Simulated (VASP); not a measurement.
Wanted: the native input for a VASP 6.6.1 run.

| Property | Result |
| --- | --- |
| Task | single point |
| Functional | PBE |
| Potentials or basis | VASP PAW PBE potentials, release 64 (Ir, Rh_pv, Hf_pv) |
| Cutoff | 520 eV |
| k mesh | 3 × 3 × 3 |
| Occupations | tetrahedron |
| Spin | no spin polarisation |
| Dipole correction | no |
| Further INCAR settings | ALGO = Fast; EDIFF = 1e-06; NBANDS = 51 |

The structure of Hf4Ir3Rh (a cell with a defect) lies in POSCAR:

```
Hf4Ir3Rh
1.0
    3.2633500000      3.1635690000     -3.2386590000
   -3.3311900000      3.2555380000      3.2627880000
    3.2302520000     -0.0218560000      3.1837050000
Ir Rh Hf
3 1 4
Direct
    0.2422584429      0.2382093436      0.5011836519
    0.5141198105      0.9966383298      0.9988309748
    0.0163552427      0.5199550101      0.9924154676
    0.7719545132      0.7699684520      0.5146376961
    0.0130772909      0.0069739456      0.9896530551
    0.5024788331      0.5104101846     -0.0006309097
    0.7383803202      0.2672967951      0.5184372591
    0.2500333041      0.7580657368      0.5337400360
```

The cell was built by a generator and needn't be a form met in nature.

These files were run (other wordings do the same):

INCAR

```
PREC     = Accurate       # precision mode
ENCUT    = 520            # plane-wave cutoff, eV
EDIFF    = 1E-6           # SCF threshold, eV
ISMEAR   = -5             # smearing method
SIGMA    = 0.1            # smearing width, eV
LREAL    = False          # projectors in reciprocal space
LASPH    = True           # aspherical terms in the spheres
NELM     = 100            # most SCF steps
ALGO     = Fast           # electronic algorithm
ISIF     = 2              # what is computed and relaxed
LWAVE    = False          # write WAVECAR
LCHARG   = True           # write CHGCAR
GGA      = PE             # functional
LELF     = True           # ELF
LVHAR    = True         
NBANDS   = 51             # bands
```

KPOINTS

```
Automatic mesh
0
Gamma
  3 3 3
```

Potentials or basis: VASP PAW PBE potentials, release 64 (Ir, Rh_pv, Hf_pv).

Run with:

```console
$ cat potpaw_PBE.64/Ir/POTCAR potpaw_PBE.64/Rh_pv/POTCAR potpaw_PBE.64/Hf_pv/POTCAR > POTCAR
$ mpirun -np 1 vasp_std > vasp.out
```

It gave:

| Property | Result |
| --- | --- |
| Pressure | 11.9 GPa |
| Largest force | 2.308 eV/Å |
| Band gap on the k mesh | none (metal or under the smearing width) |

Caveat: the k mesh is coarse (spacing up to 0.46 Å⁻¹), so the values aren't converged; tetrahedron occupations give inexact forces and stress in metals.

It took 87 s on 1 thread of Intel(R) Xeon(R) 6975P-C (Granite Rapids) (shared host), peak memory 0.29 GiB.
